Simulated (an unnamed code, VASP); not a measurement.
AsC: VASP beside the unnamed code

```xyz
2
Lattice="0.0000 2.2236 2.2236 2.2236 0.0000 2.2236 2.2236 2.2236 0.0000" Properties=species:S:1:pos:R:3 pbc="T T T"
C     0.0000    0.0000    0.0000
As    2.2236    2.2236    2.2236
```

The cell was built by a generator and needn't be a form met in nature.

Alike in both runs: functional r2SCAN; k mesh 6 × 6 × 6; no spin polarisation.

The unnamed code relaxed the structure, and its values are those at the end. VASP's run is a single point on that final structure, the one shown.

|  | VASP | unnamed code |
| --- | --- | --- |
| version | VASP 6.6.1 | unnamed code |
| potentials or method | VASP PAW PBE potentials, release 64 (C, As) | PAW plane waves |
| plane-wave cutoff (eV) | 520 | 500 |
| occupations | fermi-dirac, width 0.1 eV | fermi-dirac |
| valence electrons in the cell | 9 | 19 |

|  | VASP | unnamed code | unnamed code less VASP |
| --- | --- | --- | --- |
| gap on the k mesh at the Fermi level (eV) | none | none | - |
| pressure (GPa) | 0.2 | 0.0 | -0.16 |

A gap of «none» marks a metal or a gap that the smearing closes. The two sets of potentials don't hold the same shells in valence.

Caveats: the k mesh is coarse (spacing up to 0.41 Å⁻¹), so the values aren't converged; the PAW data sets were made with another functional, which shifts forces and pressure a little (VASP).

Cost of the runs:

|  | VASP | unnamed code |
| --- | --- | --- |
| wall time | not given | 11 s |
| run on | 1 core | 1 thread |
| processor | Intel Xeon 6975P-C (Granite Rapids) | Arm Neoverse V1 |
| launch command | `mpirun -np 1 vasp_std > vasp.out` | `dft run input.yaml --threads 1 --pin off --max-ram 2560MiB --backend cpu --events-out ev --progress --plain --runs-dir out` |

Each time is that of a single run on a shared host, so it is rough. The unnamed code's time covers its whole relaxation, of 7 steps. The unnamed code was a development build. These times show the scale of the cost.
